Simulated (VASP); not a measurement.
Output of a VASP run:

OSZICAR:
```
       N       E                     dE             d eps       ncg     rms          rms(c)
DAV:   1     0.796543070717E+03    0.79654E+03   -0.28097E+04  2560   0.307E+03
DAV:   2     0.986985279413E+02   -0.69784E+03   -0.67208E+03  2032   0.804E+02
DAV:   3    -0.333474449781E+02   -0.13205E+03   -0.12851E+03  2448   0.211E+02
DAV:   4    -0.447679837068E+02   -0.11421E+02   -0.11277E+02  2960   0.627E+01
DAV:   5    -0.452352046584E+02   -0.46722E+00   -0.46685E+00  2848   0.107E+01    0.203E+01
DAV:   6    -0.436964168362E+02    0.15388E+01   -0.46875E+00  3384   0.206E+01    0.772E+00
DAV:   7    -0.435972567459E+02    0.99160E-01   -0.92173E-01  2560   0.622E+00    0.288E+00
DAV:   8    -0.435780698524E+02    0.19187E-01   -0.93489E-02  2952   0.410E+00    0.767E-01
DAV:   9    -0.435765885310E+02    0.14813E-02   -0.19867E-02  2728   0.128E+00    0.167E-01
DAV:  10    -0.435764763308E+02    0.11220E-03   -0.23412E-03  2680   0.658E-01    0.572E-02
DAV:  11    -0.435764853276E+02   -0.89967E-05   -0.29144E-04  2656   0.213E-01    0.191E-02
DAV:  12    -0.435764842232E+02    0.11043E-05   -0.63306E-05  2776   0.785E-02    0.849E-03
DAV:  13    -0.435764840722E+02    0.15103E-06   -0.58899E-06  2488   0.272E-02
   1 F= -.43576484E+02 E0= -.43543128E+02  d E =-.667122E-01
```

File OUTCAR:
```
------------------------ aborting loop because EDIFF is reached ----------------------------------------
  FORCE on cell =-STRESS in cart. coord.  units (eV):
  Direction    XX          YY          ZZ          XY          YZ          ZX
  --------------------------------------------------------------------------------------
  Total       -2.0167317     -3.6605220     -1.8591693      0.0000000      0.0000000      0.0000000
  in kB      -30.2834774    -54.9668238    -27.9175016      0.0000000      0.0000000      0.0000000
  external PRESSURE =     -37.7226009 kB  Pullay stress =       0.0000000 kB
  volume of cell :      106.70
      direct lattice vectors                 reciprocal lattice vectors
     1.894650000 -7.487500000  0.000000000     0.263900984 -0.066777963  0.000000000
     1.894650000  7.487500000  0.000000000     0.263900984  0.066777963  0.000000000
     0.000000000  0.000000000  3.760600000     0.000000000  0.000000000  0.265915014
  FREE ENERGIE OF THE ION-ELECTRON SYSTEM (eV)
  ---------------------------------------------------
  free  energy   TOTEN  =       -43.5764840722 eV

  energy  without entropy=      -43.5097718852  energy(sigma->0) =      -43.54312798
```
(Selected blocks of OUTCAR.)

File POSCAR:
```
ZrGe2
1
    1.8946500000    -7.4875000000     0.0000000000
    1.8946500000     7.4875000000     0.0000000000
    0.0000000000     0.0000000000     3.7606000000
Ge Zr
4 2
Direct
  0.2500000000   0.7500000000   0.2500000000
  0.7500000000   0.2500000000   0.7500000000
  0.5590000000   0.4410000000   0.2500000000
  0.4410000000   0.5590000000   0.7500000000
  0.8940000000   0.1060000000   0.2500000000
  0.1060000000   0.8940000000   0.7500000000
```

**Question.** Reconstruct the remaining input files.

**Answer.** One answer among several that fit: the input of the run itself, LDA (Ceperley-Alder, Perdew-Zunger), plane waves, VASP's LDA PAW potentials (set 64).

INCAR:
```
! general
SYSTEM   =  ZrGe2
PREC     =  Accurate
ENCUT    =  300
LREAL    =  .FALSE.
LASPH    =  .TRUE.

! electronic loop
EDIFF    =  1E-6
NELM     =  100
ALGO     =  Normal
LMAXMIX  =  4

! smearing
ISMEAR   =  -1
SIGMA    =  0.1

! ions
ISIF     =  2

! output
LWAVE    =  .FALSE.
LCHARG   =  .FALSE.
```

### KPOINTS
```
K-points
0
gamma
  4 4 4
```

POTCAR, in this order: Ge_d Zr_sv (LDA.64 set). Program: vasp_std.

At this cut-off the stress carries a Pulay error, which pulls relaxed volumes low.

The structure comes from a measured ZrGe2 entry of the Crystallography Open Database, whose conditions weren't checked. The cell was not relaxed at this level. The k-mesh is coarse (spacing up to 0.43 per Å, 2π included), so the numbers may not be converged in it.
